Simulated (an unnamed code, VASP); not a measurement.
**CsCaF3 (perovskite CsCaF3): VASP beside the unnamed code**

Aim: how closely do two programs agree when they are given the same cell, functional and k mesh? The cell is generated by rule, not measured, and may not be a known phase. The cell is taken from a series of runs on this material, whose earlier steps may have relaxed, scaled, displaced or heated it; both programs get it as it stands.

Main program and level: unnamed code; plane waves, with VASP 6.6.1 beside it; HSE06.

The structure was built from a prototype and need not be the compound's stable phase.

### 1. Starting point

The structure is cubic, space group Pm-3m (No. 221). The conventional cell has a = 4.520 Å, b = 4.520 Å, c = 4.520 Å, α = 90.00°, β = 90.00°, γ = 90.00°. Nearest to Cs lie 12 F at 3.20 Å. Nearest to Ca lie 6 F at 2.26 Å. Nearest to F lie 2 Ca at 2.26 Å and 4 Cs at 3.20 Å. Farther neighbours and most contacts between anions are not listed.

Structure file:

```xyz
5
Lattice="4.5200 0.0000 0.0000 0.0000 4.5200 0.0000 0.0000 0.0000 4.5200" Properties=species:S:1:pos:R:3 pbc="T T T"
Cs    0.0000    0.0000    0.0000
Ca    2.2600    2.2600    2.2600
F     2.2600    2.2600    0.0000
F     0.0000    2.2600    2.2600
F     2.2600    0.0000    2.2600
```

### 2. VASP: single point, HSE06

A single point takes one fixed geometry, so differences don't come from the geometry; what else differs is listed under the comparison.

Lines of VASP's logs that name or quote its potential files are left out.

The run reads the wave functions of an earlier VASP run, which isn't shown here.

INCAR reads:

```
SYSTEM = CsCaF3
PREC = Accurate
ENCUT = 520
EDIFF = 1E-06
NELM = 100
ISMEAR = 0
SIGMA = 0.01
LREAL = .FALSE.
ALGO = Normal
LHFCALC = .TRUE.
AEXX = 0.25
GGA = PE
HFSCREEN = 0.208
LASPH = .TRUE.
NBANDS = 26
PRECFOCK = Fast
LORBIT = 11
LWAVE = .FALSE.
LCHARG = .FALSE.
KPAR = 8
ISIF = 2
```

POSCAR reads:

```
CsCaF3
1.0
    4.5200000000      0.0000000000      0.0000000000
    0.0000000000      4.5200000000      0.0000000000
    0.0000000000      0.0000000000      4.5200000000
Cs Ca F
1 1 3
Direct
    0.0000000000      0.0000000000      0.0000000000
    0.5000000000      0.5000000000      0.5000000000
    0.5000000000      0.5000000000      0.0000000000
    0.0000000000      0.5000000000      0.5000000000
    0.5000000000      0.0000000000      0.5000000000
```

KPOINTS reads:

```
Automatic mesh
0
Gamma
4 4 4
0 0 0
```

PAW data sets: Cs_sv, Ca_sv and F (PBE family, release 64).

On the command line:

```sh
$ mpirun -np 8 vasp_std
```

Numbers of over 12 decimals in the logs are rounded to 6 here.

The program printed:

```text
[banner, memory and clock lines left out]
running    8 mpi-ranks, on    1 nodes
 distrk:  each k-point on    1 cores,    8 groups
 distr:  one band on    1 cores,    1 groups

 POSCAR found type information on POSCAR CsCaF
 POSCAR found :  3 types and       5 ions
|                                                                             |
|           W    W    AA    RRRRR   N    N  II  N    N   GGGG   !!!           |
|           W    W   A  A   R    R  NN   N  II  NN   N  G    G  !!!           |
|           W    W  A    A  R    R  N N  N  II  N N  N  G       !!!           |
|           W WW W  AAAAAA  RRRRR   N  N N  II  N  N N  G  GGG   !            |
|           WW  WW  A    A  R   R   N   NN  II  N   NN  G    G                |
|           W    W  A    A  R    R  N    N  II  N    N   GGGG   !!!           |
|                                                                             |
|     For optimal performance we recommend to set                             |
|       NCORE = 2 up to number-of-cores-per-socket                            |
|     NCORE specifies how many cores store one orbital (NPAR=cpu/NCORE).      |
|     This setting can greatly improve the performance of VASP for DFT.       |
|     The default, NCORE=1 might be grossly inefficient on modern             |
|     multi-core architectures or massively parallel machines. Do your        |
|     Unfortunately you need to use the default for GW and RPA                |
|     calculations (for HF NCORE is supported but not extensively tested      |
|     yet).                                                                   |
|                                                                             |

 LDA part: xc-table for (Slater+PW92), standard interpolation
 found WAVECAR, reading the header
 POSCAR, INCAR and KPOINTS ok, starting setup
 FFT: planning ... GRIDC
 FFT: planning ... GRID_SOFT
 FFT: planning ... GRID
 reading WAVECAR
 the WAVECAR file was read successfully
 initial charge from wavefunction
 entering main loop
       N       E                     dE             d eps       ncg     rms          rms(c)
DAV:   1    -0.304555621771E+02   -0.30456E+02   -0.10958E+00   616   0.916E+00    0.124E+00
DAV:   2    -0.304502731657E+02    0.52890E-02   -0.87039E-02   654   0.237E+00    0.752E-01
DAV:   3    -0.304464267604E+02    0.38464E-02   -0.20677E-02   624   0.103E+00    0.484E-01
DAV:   4    -0.304458956783E+02    0.53108E-03   -0.17750E-03   682   0.291E-01    0.293E-01
DAV:   5    -0.304455200306E+02    0.37565E-03   -0.44875E-04   662   0.172E-01    0.160E-01
DAV:   6    -0.304454274132E+02    0.92617E-04   -0.82381E-05   728   0.793E-02    0.913E-02
DAV:   7    -0.304453952846E+02    0.32129E-04   -0.16510E-05   686   0.385E-02    0.541E-02
DAV:   8    -0.304453871216E+02    0.81630E-05   -0.91897E-06   694   0.242E-02    0.325E-02
DAV:   9    -0.304453859603E+02    0.11613E-05   -0.21274E-06   530   0.136E-02    0.194E-02
DAV:  10    -0.304453863440E+02   -0.38373E-06   -0.72610E-07   452   0.844E-03
   1 F= -.30445386E+02 E0= -.30445386E+02  d E =-.307422E-66
```

Hardware: 8 MPI ranks of Intel Xeon Platinum 8259CL at 2.50GHz (Skylake/Cascade Lake), shared host.

Parts of OUTCAR (step 2):

```text
ion  position               nearest neighbor table
   1  0.000  0.000  0.000-
   2  0.500  0.500  0.500-   3 2.26   4 2.26   5 2.26   3 2.26   5 2.26   4 2.26
   3  0.500  0.500  0.000-   2 2.26   2 2.26
   4  0.000  0.500  0.500-   2 2.26   2 2.26
   5  0.500  0.000  0.500-   2 2.26   2 2.26

  LATTYP: Found a simple cubic cell.
 ALAT       =     4.5200000000

 Subroutine GETGRP returns: Found 48 space group operations
 (whereof 48 operations were pure point group operations)

The static configuration has the point symmetry O_h .

 Found     10 irreducible k-points:

   k-points           NKPTS =     10   k-points in BZ     NKDIM =     64   number of bands    NBANDS=     26

   dimension x,y,z NGX =    36 NGY =   36 NGZ =   36
   dimension x,y,z NGXF=    72 NGYF=   72 NGZF=   72

   ENCUT  =  520.0 eV  38.22 Ry    6.18 a.u.   8.40  8.40  8.40*2*pi/ulx,y,z

   NELECT =      40.0000    total number of electrons

 k-points in reciprocal lattice and weights: Automatic mesh
   0.00000000  0.00000000  0.00000000       0.016
   0.25000000  0.00000000  0.00000000       0.094
   0.50000000  0.00000000  0.00000000       0.047
   0.25000000  0.25000000  0.00000000       0.188
   0.50000000  0.25000000  0.00000000       0.188
   0.50000000  0.50000000  0.00000000       0.047
   0.25000000  0.25000000  0.25000000       0.125
   0.50000000  0.25000000  0.25000000       0.188
   0.50000000  0.50000000  0.25000000       0.094
   0.50000000  0.50000000  0.50000000       0.016

  exchange ACFDT corr.  =         0.00000000  see jH, gK, PRB 81, 115126

 average (electrostatic) potential at core
       1 -43.9058       2 -41.2539       3 -69.8505       4 -69.8505       5 -69.8505

 E-fermi :  -3.1634

 k-point     1 :       0.0000    0.0000    0.0000
  band No.  band energies     occupation
    ...
     16      -3.6899      2.00000
     17      -3.6899      2.00000
     18      -3.2838      2.00000
     19      -3.2838      2.00000
     20      -3.2838      2.00000
     21       5.9151      0.00000
     22       6.8994      0.00000
     23       6.8994      0.00000
     24       7.6589      0.00000
     25       7.6589      0.00000
    ...

 k-point     2 :       0.2500    0.0000    0.0000
  band No.  band energies     occupation
    ...
     16      -3.7188      2.00000
     17      -3.7188      2.00000
     18      -3.6643      2.00000
     19      -3.3867      2.00000
     20      -3.3867      2.00000
     21       6.7196      0.00000
     22       7.3405      0.00000
     23       7.8075      0.00000
     24       7.9138      0.00000
     25       8.1538      0.00000
    ...

 k-point     3 :       0.5000    0.0000    0.0000
  band No.  band energies     occupation
    ...
     16      -3.8295      2.00000
     17      -3.6475      2.00000
     18      -3.6475      2.00000
     19      -3.5369      2.00000
     20      -3.5369      2.00000
     21       7.5340      0.00000
     22       7.8784      0.00000
     23       8.2792      0.00000
     24       8.9375      0.00000
     25       8.9375      0.00000
    ...

  Total        0.6440907      0.6440907      0.6440907     -0.0000000     -0.0000000      0.0000000
  in kB       11.1748657     11.1748657     11.1748657     -0.0000000     -0.0000000      0.0000000
  external PRESSURE =      11.1748657 kB  Pullay stress =       0.0000000 kB

  energy-cutoff  :      520.00
  volume of cell :       92.35
      direct lattice vectors                 reciprocal lattice vectors
     4.520000000  0.000000000  0.000000000     0.221238938  0.000000000  0.000000000
     0.000000000  4.520000000  0.000000000     0.000000000  0.221238938  0.000000000
     0.000000000  0.000000000  4.520000000     0.000000000  0.000000000  0.221238938

 POSITION                                       TOTAL-FORCE (eV/Angst)
 -----------------------------------------------------------------------------------
      0.00000      0.00000      0.00000         0.000000      0.000000      0.000000
      2.26000      2.26000      2.26000         0.000000      0.000000      0.000000
      2.26000      2.26000      0.00000         0.000000      0.000000      0.000000
      0.00000      2.26000      2.26000         0.000000      0.000000      0.000000
      2.26000      0.00000      2.26000         0.000000      0.000000      0.000000
 -----------------------------------------------------------------------------------
    total drift:                               -0.000003     -0.000002     -0.000002

  FREE ENERGIE OF THE ION-ELECTRON SYSTEM (eV)
  ---------------------------------------------------
  free  energy   TOTEN  =       -30.4453863440 eV

  energy  without entropy=      -30.4453863440  energy(sigma->0) =      -30.44538634

 total charge
# of ion       s       p       d       tot
------------------------------------------
    1        2.140   4.758   0.022   6.920
    2        2.024   5.884   0.215   8.123
    3        1.741   4.407   0.000   6.148
    4        1.741   4.407   0.000   6.148
    5        1.741   4.407   0.000   6.148
--------------------------------------------------
tot          9.388  23.862   0.237  33.487

[... 3 further parts left out ...]
```

The run ends at a pressure of 1.12 GPa.

### 3. The unnamed code: single point, HSE06

The unnamed code runs on its default PAW (the set named soft_2) files.

The same cell, functional and mesh now go to the unnamed code, which takes its cutoff from its data sets.

input.yaml reads:

```yaml
crystal:
  lattice:
    - [4.52, 0.0, 0.0]
    - [0.0, 4.52, 0.0]
    - [0.0, 0.0, 4.52]
  atoms:
    - { symbol: Cs, position: [0.0, 0.0, 0.0] }
    - { symbol: Ca, position: [0.5, 0.5, 0.5] }
    - { symbol: F, position: [0.5, 0.5, 0.0] }
    - { symbol: F, position: [0.0, 0.5, 0.5] }
    - { symbol: F, position: [0.5, 0.0, 0.5] }
kpoints:
  mp_grid: { grid: [4, 4, 4] }
hamiltonian:
  xc: hse06
scf:
  occupations: { method: fixed }
  convergence: { dr2_threshold: 1.0e-08 }
output:
  eigenvalues: true
checkpoint:
  write: bulk-hse.run
  compress: false
  write_wavefunctions: false
```

On the command line:

```sh
$ dft run input.yaml --threads 4 --pin off --max-ram 12288MiB --backend cpu --events-out ev --progress --plain --runs-dir out
```

The program printed:

```text
Engine: dft, aarch64-unknown-linux-gnu
Pseudopotentials: kind: paw
Pseudopotential: Cs, paw, valence charge 9, recommended cutoff 420 eV (normal), Cs.paw
Pseudopotential: Ca, paw, valence charge 10, recommended cutoff 420 eV (normal), Ca.paw
Pseudopotential: F, paw, valence charge 7, recommended cutoff 420 eV (normal), F.paw
Functional definition: HSE06
  parameter a = 0.25
  parameter omega = 0.11/bohr
  exchange = pbe_x - a*pbe_x_sr(omega) + a*exact_x_sr(omega)
  correlation = pbe_c
davidson cushion auto → on  (no smearing: the cushion is to keep the highest requested band from converging to the state above it; pin scf.eigensolver.cushion to override)
Crystal: 5 atoms, lattice volume = 92.345 Å³
Basis set: ecut = 420 eV, 1839 PW (Γ)
Bands: 25, of which v1, the nominal top of the filled ones, is band 20 counted from 1 (19 counted from 0)
Symmetry: 48 space group operations
Space group: Pm-3m (ITA 221), of the structure as read, at distance tolerance 4.5e-5 Å
k-points: 10 of 64
Non-local potential: Cs, projectors of the file, l = 0: 3, l = 1: 2, l = 2: 2, l = 3: 2
Non-local potential: Ca, projectors of the file, l = 0: 3, l = 1: 2, l = 2: 2
Non-local potential: F, projectors of the file, l = 0: 2, l = 1: 2, l = 2: 1
PAW form: soft (Blöchl's): semilocal exchange-correlation on the pseudo side does not see the compensation charge
PAW frozen core: Cs, regenerated for the run's functional, and the local potential with it (the file was generated under x = pbe(κ = 0.804, μ = 0.219515), c = pbe(β = 0.066725))
PAW frozen core: Ca, regenerated for the run's functional, and the local potential with it (the file was generated under x = pbe(κ = 0.804, μ = 0.219515), c = pbe(β = 0.066725))
PAW frozen core: F, regenerated for the run's functional, and the local potential with it (the file was generated under x = pbe(κ = 0.804, μ = 0.219515), c = pbe(β = 0.066725))
PAW one-centre angular grid: Cs, 194 points (default); XC on 96 Gauss nodes
PAW one-centre angular grid: Ca, 110 points (default); XC on 64 Gauss nodes
PAW one-centre angular grid: F, 110 points (default); XC on 64 Gauss nodes
Initial density: superposition of atomic densities (neutral atoms: chi_scale 0, normalization atom), corrected by the library's trained network
Initial wavefunctions: pseudopotential atomic-orbital guess
Functional: x = pbe(κ = 0.804, μ = 0.219515), c = pbe(β = 0.066725), warm-up for x = pbe(κ = 0.804, μ = 0.219515) + 0.25 (exact − pbe) at short range (hse, ω = 0.207870 Å⁻¹), c = pbe(β = 0.066725); HSE06 as pw.x's `hse` composes it (authors' and Libxc's form: `xc: wpbeh`)
SCF iter   1: F=—  HF=-9921.672694 eV  |F-HF|=—  |Δ(HF+E_count)|=         —  Δρ=5.84e-4  dr2=2.52e-4  ethr=1.77e-3  ⟨swp⟩=2.0  Hψ=1919  notcnv=0
preconditioner: auto → none  [insulator: Δε(μ)=7.185 eV  Ē_g=16.807 eV  n_scr=18 (ndim 8)  ℏωp=23.8 eV  f_vac=0.031]
iter 2 solved again at ethr=3.82e-8 eV; its pass at ethr=6.30e-7 eV (dr2=1.53e-5 eV) is discarded
SCF iter   2: F=-9921.673332 eV  HF=-9921.673212 eV  |F-HF|=1.20e-4  |Δ(HF+E_count)|=   5.18e-4  Δρ=1.99e-4  dr2=1.52e-5  ethr=3.82e-8  ⟨swp⟩=3.7  Hψ=1670  notcnv=0  defer=13
SCF 1 stopped early in 2 iterations: F = -9921.673332 eV  dr2 = 1.52e-5
  greatest PAW one-centre occupation: 0.995 electrons in one spin orbital (limit 2), on the Ca atom at site 1 (counted from 0), in its partial waves of l = 0
Initial density: handed on by an earlier stage of this run
Initial wavefunctions: those handed on with the density
Functional: x = pbe(κ = 0.804, μ = 0.219515) + 0.25 (exact − pbe) at short range (hse, ω = 0.207870 Å⁻¹), c = pbe(β = 0.066725); HSE06 as pw.x's `hse` composes it (authors' and Libxc's form: `xc: wpbeh`)
Exchange kernel: α = 0.2500, screened, ω = 0.2079 Å⁻¹, Wigner–Seitz truncation, v(0) = 1042.5470 eV·Å³, q-mesh 4×4×4, nearest image of the exchange supercell L = 18.08 Å, pair-density grid 24×24×24, without the augmentation charges, whose exchange is taken in its separable form by FFT convolution over the k-point mesh (sized by the pseudopotential files, 32×32×32 at the most), smooth part of the exact exchange by density-matrix convolution
Frozen-core exchange: fock
SCF iter   1: F=—  HF=-9926.988532 eV  |F-HF|=—  |Δ(HF+E_count)|=         —  Δρ=8.35e-3  dr2=8.27e-2  ethr=3.81e-7  ⟨swp⟩=11.3  Hψ=1677  notcnv=0
preconditioner: auto → none  [insulator: Δε(μ)=9.396 eV  Ē_g=19.521 eV  n_scr=18 (ndim 8)  ℏωp=23.8 eV  f_vac=0.031]
SCF iter   2: F=—  HF=-9926.964772 eV  |F-HF|=—  |Δ(HF+E_count)|=   2.38e-2  Δρ=6.23e-3  dr2=1.23e-2  ethr=3.81e-7  ⟨swp⟩=7.4  Hψ=1302  notcnv=0
SCF iter   3: F=—  HF=-9926.973005 eV  |F-HF|=—  |Δ(HF+E_count)|=   8.23e-3  Δρ=2.17e-3  dr2=2.66e-3  ethr=3.81e-7  ⟨swp⟩=6.9  Hψ=1128  notcnv=0  defer=1
SCF iter   4: F=—  HF=-9926.972033 eV  |F-HF|=—  |Δ(HF+E_count)|=   9.71e-4  Δρ=9.37e-4  dr2=4.95e-4  ethr=3.81e-7  ⟨swp⟩=4.8  Hψ=834  notcnv=0  defer=3
SCF iter   5: F=—  HF=-9926.971872 eV  |F-HF|=—  |Δ(HF+E_count)|=   1.62e-4  Δρ=3.50e-5  dr2=6.59e-5  ethr=3.81e-7  ⟨swp⟩=4.1  Hψ=710  notcnv=0
SCF iter   6: F=—  HF=-9926.972657 eV  |F-HF|=—  |Δ(HF+E_count)|=   7.86e-4  Δρ=6.47e-4  dr2=2.54e-4  ethr=1.48e-9  ⟨swp⟩=8.6  Hψ=1377  notcnv=0  defer=2
SCF iter   7: F=-9926.972573 eV  HF=-9926.972573 eV  |F-HF|=1.54e-8  |Δ(HF+E_count)|=   8.42e-5  Δρ=1.38e-5  dr2=7.69e-7  ethr=1.48e-9  ⟨swp⟩=6.9  Hψ=1219  notcnv=0
SCF 2 stopped early in 7 iterations: F = -9926.972573 eV  dr2 = 7.69e-7
  greatest PAW one-centre occupation: 0.996 electrons in one spin orbital (limit 2), on the Ca atom at site 1 (counted from 0), in its partial waves of l = 0
hybrid outer 1: dexx = +1.419e-2 eV, tail = 2.06e-5 eV
Exchange kernel: α = 0.2500, screened, ω = 0.2079 Å⁻¹, Wigner–Seitz truncation, v(0) = 1042.5470 eV·Å³, q-mesh 4×4×4, nearest image of the exchange supercell L = 18.08 Å, pair-density grid 24×24×24, without the augmentation charges, whose exchange is taken in its separable form by FFT convolution over the k-point mesh (sized by the pseudopotential files, 32×32×32 at the most), smooth part of the exact exchange by density-matrix convolution
Frozen-core exchange: fock
SCF iter   1: F=—  HF=-9926.972859 eV  |F-HF|=—  |Δ(HF+E_count)|=         —  Δρ=7.62e-5  dr2=4.04e-6  ethr=2.58e-7  ⟨swp⟩=5.2  Hψ=689  notcnv=0
preconditioner: auto → none  [insulator: Δε(μ)=9.229 eV  Ē_g=19.385 eV  n_scr=18 (ndim 8)  ℏωp=23.8 eV  f_vac=0.034]
iter 2 solved again at ethr=2.68e-10 eV; its pass at ethr=9.76e-9 eV (dr2=1.07e-7 eV) is discarded
SCF iter   2: F=—  HF=-9926.972858 eV  |F-HF|=—  |Δ(HF+E_count)|=   1.29e-6  Δρ=1.87e-5  dr2=1.37e-7  ethr=2.68e-10  ⟨swp⟩=4.3  Hψ=1379  notcnv=0
SCF iter   3: F=-9926.972858 eV  HF=-9926.972858 eV  |F-HF|=4.29e-9  |Δ(HF+E_count)|=   2.91e-7  Δρ=4.15e-6  dr2=6.60e-9  ethr=2.58e-10  ⟨swp⟩=5.7  Hψ=785  notcnv=0  defer=16
SCF 3 converged in 3 iterations: F = -9926.972858 eV  dr2 = 6.60e-9
hybrid outer 2: dexx = +4.781e-7 eV, tail = 2.41e-8 eV, Δε = 1.54e-3 eV (about 5.41e-5 eV left of the loop's levels)
the search or the solves at the SCF's close seem to have found levels that the self-consistency loop had missed (the run counts 2). By its estimate they hold under 1e-12 electrons; where the run keeps them, the occupations were computed again with them
hybrid SCF converged: 2 outer / 10 inner (+2 warm-up), last move |dexx| = 4.78e-7 eV, tail = 2.41e-8 eV
Stability not checked: this state was not tested for a lower state beside it, because the functional holds exact exchange (a hybrid, or Hartree-Fock), whose exchange loop this test does not read (fock_operator; see scf.lower_state_search)
Free energy (F): -9926.972858 eV
Frozen-core exchange: fock
Harris-Foulkes:  -9926.972858 eV  (|F-HF|=4.29e-9)
Internal energy: -9926.972858 eV  (E = F + TS)
E sigma→0 (E₀):  -9926.972858 eV
Fermi energy:    1.082774 eV
--- Per-component energies (eV) ---
  E_band       = -329.971975
  E_kinetic    = 1050.361480
  E_local      = -2885.814383  (includes V_loc(G=0)·N_el)
  E_nonlocal   = 309.304461
  E_hartree    = 1087.691449
  E_xc         = -444.197511
  E_vxc        = -484.829326  (∫ρ·V_xc dr)
  E_exx        = -125.316885  (= α·E_x^exact, valence–valence)
  E_paw        = -6518.568318  (= ΣΔE_a)
  E_vpaw       = -243.747986  (= ΣTr[D̂ρ^β])
  E_aug_tail   = 0.006214  (compensation charges beyond the density's cutoff)
  E_ewald      = -2400.038745
  E_core_change = -0.400620  (= ΣΔE_core)
  E_smearing   = -0.000000  (= −TS)
  E_closure    = 0.000000  (closes the sum)
  Σ components = -9926.972858   (vs F -9926.972858, Δ=0.00e0)
--- Band table (eV; the first three rows and the last of 10) ---
  k-point 0: bands = [... 16 lower, 0.6735, 1.0828, 1.0828, 1.0828, 10.3103, 11.2839, 11.2839, 12.0281, ... 1 higher]
  k-point 1: bands = [... 16 lower, 0.6462, 0.7049, 0.9793, 0.9793, 11.1113, 11.7206, 12.1871, 12.2687, ... 1 higher]
  k-point 2: bands = [... 16 lower, 0.7217, 0.7217, 0.8250, 0.8250, 11.9197, 12.2577, 12.6080, 13.2841, ... 1 higher]
  k-point 9: bands = [... 16 lower, 0.7030, 1.0721, 1.0721, 1.0721, 12.1303, 12.1303, 12.1303, 13.8679, ... 1 higher]
```

Run time: 9.5 s. Hardware: 4 threads of Arm Neoverse V1, shared host; peak memory 1.6 GiB.

The column dr2 measures how far the density is from self-consistency, as an energy; F and HF (Harris–Foulkes) agree once it is small.

### 4. Comparison

Known differences besides the potentials themselves: exact exchange at q = 0 is treated differently, which shows on coarse meshes; VASP keeps PBE cores, the unnamed code makes them for the functional; fixed occupations in the unnamed code, narrow Gaussian smearing in VASP; the cutoff is 420 eV in the unnamed code and 520 eV in VASP; VASP takes a coarser grid for exact exchange (PRECFOCK = Fast). Total energies have different zeros and are not compared.

Compared:

```csv
quantity,unnamed code,VASP,difference
gap on the k mesh (eV),9.228,9.199,+0.029
```

A gap on the mesh is an upper bound, since the band edges may lie between its points.

### 5. What came out

- difference in gap on the k mesh (single point, HSE06): 0.029 eV

The difference in gap on the k mesh is 0.029 eV (single point, HSE06), within the 0.08 eV picked in this series as the mark of a large difference. Such differences can come from data sets, numerical settings and the points named under the comparisons, not from the functional's error against experiment.

[Lines on the potential files, build, host, timing and source positions are cut from VASP's logs without a mark.]

[Logs are printed without paths, hosts, clocks, repeated set-up lines and the standing remarks that a program may print on its own settings, such as how far it seeks lower states.]

[Hosts, paths, dates, database ids (printed as entryN), source tags and the programs' standing remarks are cut or masked in the printed files.]

[VASP runs that did not converge can be left out without a line of their own.]
